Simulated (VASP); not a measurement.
Method: PBEsol GGA, VASP's PBE PAW potentials (set 64) (plane waves; VASP).

The input files of a VASP run:

File POSCAR:
```
ZnCu2GeS4
1
   -2.6302388919     2.6302388690     5.2450834291
    2.6302388919    -2.6302388690     5.2450834291
    2.6302388690     2.6302388919    -5.2450834291
Cu Zn Ge S
2 1 1 4
Direct
  1.0000000000   0.0000000000   1.0000000000
  0.7500000000   0.2500000000   0.5000000000
  0.2500000000   0.7500000000   0.5000000000
  0.5000000000   0.5000000000   1.0000000000
  0.6304645841   0.6207784712   0.4979717124
  0.1228067589   0.1324928717   0.5020282876
  0.3792215288   0.8771932411   0.0096861128
  0.8675071283   0.3695354159   0.9903138872
```

File KPOINTS:
```
Automatic mesh
0
G
  6 6 6
```

INCAR:
```
SYSTEM = ZnCu2GeS4
PREC = Accurate
ENCUT = 400
EDIFF = 1E-6
NELM = 100
ALGO = Normal
LREAL = .FALSE.
LASPH = .TRUE.
ISMEAR = 0
SIGMA = 0.05
GGA = PS
LMAXMIX = 4
LWAVE = .FALSE.
LCHARG = .FALSE.
IBRION = 2
ISIF = 3
NSW = 60
EDIFFG = -0.02
```

POTCAR, in this order: Cu Zn Ge_d S (PBE.64 set). Program: vasp_std.

Output

**OUTCAR**
```
 ion  position               nearest neighbor table
   1  0.000  0.000  0.000-   6 2.27   8 2.27   5 2.27   7 2.27
   2  0.750  0.250  0.500-   5 2.26   7 2.26   6 2.26   8 2.26
   3  0.250  0.750  0.500-   7 2.31   8 2.31   6 2.31   5 2.31
   4  0.500  0.500  0.000-   7 2.26   8 2.26   6 2.26   5 2.26
   5  0.630  0.621  0.498-   2 2.26   4 2.26   1 2.27   3 2.31
   6  0.123  0.132  0.502-   2 2.26   4 2.26   1 2.27   3 2.31
   7  0.379  0.877  0.010-   2 2.26   4 2.26   1 2.27   3 2.31
   8  0.868  0.370  0.990-   2 2.26   4 2.26   1 2.27   3 2.31
  LATTYP: Found a body centered tetragonal cell.
 ALAT       =     5.2604777609
 C/A-ratio  =     1.9941471735
 Subroutine PRICEL returns:
 Original cell was already a primitive cell.
 Subroutine GETGRP returns: Found  4 space group operations
The static configuration has the point symmetry S_4 .
The dynamic configuration has the point symmetry S_4 .
 Subroutine INISYM returns: Found  4 space group operations
 Subroutine IBZKPT returns following result:
 Found     36 irreducible k-points:

 Following reciprocal coordinates:
            Coordinates               Weight
  0.000000  0.000000  0.000000      1.000000
  0.166667 -0.000000  0.000000      8.000000
  0.333333  0.000000 -0.000000      8.000000
  0.500000 -0.000000  0.000000      4.000000
  0.166667  0.166667  0.000000      8.000000
  0.333333  0.166667  0.000000      8.000000
 -0.333333 -0.166667  0.500000      8.000000
  0.500000  0.166667  0.000000      8.000000
  0.500000 -0.166667 -0.333333      8.000000
 -0.333333  0.166667  0.000000      8.000000
  0.333333 -0.166667 -0.166667      8.000000
 -0.166667  0.166667 -0.000000      4.000000
  0.333333  0.333333 -0.000000      8.000000
  0.500000  0.333333 -0.000000      8.000000
  0.500000 -0.333333 -0.166667      8.000000
 -0.333333  0.333333 -0.000000      4.000000
  0.500000  0.500000  0.000000      2.000000
  0.166667  0.166667  0.166667      8.000000
  0.333333  0.166667  0.166667      8.000000
 -0.166667  0.166667  0.166667      4.000000
  0.333333  0.333333  0.166667      4.000000
 -0.333333  0.333333  0.166667      4.000000
  0.333333 -0.333333  0.166667      4.000000
 -0.166667  0.333333  0.166667      8.000000
  0.500000  0.500000  0.166667      4.000000
 -0.333333  0.500000  0.166667      8.000000
  0.333333  0.500000  0.333333      8.000000
 -0.166667  0.500000  0.166667      8.000000
 -0.333333 -0.333333  0.166667      8.000000
 -0.166667 -0.333333  0.166667      8.000000
 -0.166667 -0.166667  0.166667      2.000000
 -0.333333  0.333333  0.333333      4.000000
  0.500000  0.500000  0.333333      4.000000
 -0.333333  0.500000  0.333333      8.000000
 -0.333333 -0.333333  0.333333      2.000000
  0.500000  0.500000  0.500000      1.000000
   k-points           NKPTS =     36   k-points in BZ     NKDIM =     36   number of bands    NBANDS=     43
   number of dos      NEDOS =    301   number of ions     NIONS =      8
   total plane-waves  NPLWV =  74088
   dimension x,y,z NGX =    42 NGY =   42 NGZ =   42
   dimension x,y,z NGXF=    84 NGYF=   84 NGZF=   84
   ions per type =               2   1   1   4
   PREC   = accura    normal or accurate (medium, high low for compatibility)
   ISTART =      0    job   : 0-new  1-cont  2-samecut
   ICHARG =      2    charge: 1-file 2-atom 10-const
   ISPIN  =      1    spin polarized calculation?
   LNONCOLLINEAR =      F non collinear calculations
   LSORBIT =      F    spin-orbit coupling
   INIWAV =      1    electr: 0-lowe 1-rand  2-diag
   ENCUT  =  400.0 eV  29.40 Ry    5.42 a.u.  10.49 10.49 10.49*2*pi/ulx,y,z
   NELM   =    100;   NELMIN=  2; NELMDL= -5     # of ELM steps
   EDIFF  = 0.1E-05   stopping-criterion for ELM
...
```

File OSZICAR:
```
       N       E                     dE             d eps       ncg     rms          rms(c)
DAV:   1     0.665296415892E+03    0.66530E+03   -0.27791E+04  3598   0.236E+03
DAV:   2     0.896522622739E+02   -0.57564E+03   -0.55818E+03  3096   0.633E+02
DAV:   3    -0.295542628285E+02   -0.11921E+03   -0.11647E+03  3899   0.212E+02
DAV:   4    -0.388533087377E+02   -0.92990E+01   -0.92050E+01  4194   0.648E+01
DAV:   5    -0.392499771884E+02   -0.39667E+00   -0.39576E+00  4464   0.137E+01    0.198E+01
DAV:   6    -0.394096832587E+02   -0.15971E+00   -0.53701E+01  4679   0.121E+02    0.141E+01
DAV:   7    -0.363358718033E+02    0.30738E+01   -0.13751E+01  3976   0.102E+02    0.843E+00
DAV:   8    -0.367687531796E+02   -0.43288E+00   -0.71505E+00  4784   0.343E+01    0.473E+00
DAV:   9    -0.365316940504E+02    0.23706E+00   -0.21403E+00  4274   0.265E+01    0.780E-01
DAV:  10    -0.365337078890E+02   -0.20138E-02   -0.14136E-01  4824   0.567E+00    0.341E-01
DAV:  11    -0.365347186842E+02   -0.10108E-02   -0.14990E-02  5117   0.209E+00    0.221E-01
DAV:  12    -0.365348639331E+02   -0.14525E-03   -0.31173E-03  4936   0.141E+00    0.111E-01
DAV:  13    -0.365348545822E+02    0.93509E-05   -0.50102E-04  4672   0.345E-01    0.661E-02
DAV:  14    -0.365348124184E+02    0.42164E-04   -0.35943E-04  4768   0.387E-01    0.318E-02
DAV:  15    -0.365348192745E+02   -0.68561E-05   -0.93142E-05  4712   0.127E-01    0.128E-02
DAV:  16    -0.365348201026E+02   -0.82805E-06   -0.75749E-06  3896   0.428E-02
   1 F= -.36534820E+02 E0= -.36534820E+02  d E =-.365348E+02
       N       E                     dE             d eps       ncg     rms          rms(c)
DAV:   1    -0.365361452390E+02   -0.13260E-02   -0.27629E-02  4032   0.225E+00    0.287E-01
DAV:   2    -0.365355709832E+02    0.57426E-03   -0.13922E-02  3864   0.231E+00    0.158E-01
DAV:   3    -0.365350246061E+02    0.54638E-03   -0.38221E-03  4072   0.132E+00    0.782E-02
DAV:   4    -0.365349643169E+02    0.60289E-04   -0.34976E-04  4544   0.193E-01    0.358E-02
DAV:   5    -0.365349448688E+02    0.19448E-04   -0.59031E-05  4752   0.185E-01    0.172E-02
DAV:   6    -0.365349426760E+02    0.21928E-05   -0.25405E-05  4720   0.136E-01    0.107E-02
DAV:   7    -0.365349413296E+02    0.13464E-05   -0.51836E-06  2960   0.659E-02    0.545E-03
DAV:   8    -0.365349410049E+02    0.32471E-06   -0.80502E-07  1872   0.891E-03
   2 F= -.36534941E+02 E0= -.36534941E+02  d E =-.120902E-03
```

File OUTCAR:
```
------------------------ aborting loop because EDIFF is reached ----------------------------------------
  FORCE on cell =-STRESS in cart. coord.  units (eV):
  Direction    XX          YY          ZZ          XY          YZ          ZX
  --------------------------------------------------------------------------------------
  Total       -0.0084807     -0.0084807     -0.0807539     -0.0000001     -0.0000000     -0.0000000
  in kB       -0.0935055     -0.0935055     -0.8903658     -0.0000006     -0.0000000     -0.0000000
  external PRESSURE =      -0.3591256 kB  Pullay stress =       0.0000000 kB
  volume of cell :      145.31
      direct lattice vectors                 reciprocal lattice vectors
    -2.631682875  2.631682848  5.245397606    -0.000000001  0.189992498  0.095321659
     2.631682875 -2.631682848  5.245397606     0.189992498  0.000000001  0.095321659
     2.631682848  2.631682875 -5.245397606     0.189992497  0.189992499  0.000000000
  FREE ENERGIE OF THE ION-ELECTRON SYSTEM (eV)
  ---------------------------------------------------
  free  energy   TOTEN  =       -36.5349410049 eV

  energy  without entropy=      -36.5349410049  energy(sigma->0) =      -36.53494100

 reached required accuracy - stopping structural energy minimisation
```
(Selected blocks of OUTCAR.)

### CONTCAR
```
ZnCu2GeS4
   1.00000000000000
    -2.6316828747460597    2.6316828476891860    5.2453976055575602
     2.6316828747460597   -2.6316828476891860    5.2453976055575602
     2.6316828476891860    2.6316828747460597   -5.2453976055575602
  Cu              Zn              Ge              S
     2     1     1     4
Direct
     1.0000000000000000    1.0000000000000000    1.0000000000000000
     0.7500000000000000    0.2500000000000000    0.5000000000000000
     0.2500000000000000    0.7500000000000000    0.5000000000000000
     0.5000000000000000    0.5000000000000000    1.0000000000000000
     0.6302330931664831    0.6206262901318348    0.4977341477822338
     0.1228921424496028    0.1324989453842564    0.5022658522177662
     0.3793737098681652    0.8771078575503972    0.0096068029346466
     0.8675010546157436    0.3697669068335168    0.9903931970653534
```

The structure was generated: ZnCu2GeS4 was put into the kesterite type (I-4), which need not be its known phase. This run relaxes it. Symmetry was kept, so distortions that lower it aren't found. The start is the result of an earlier pass.
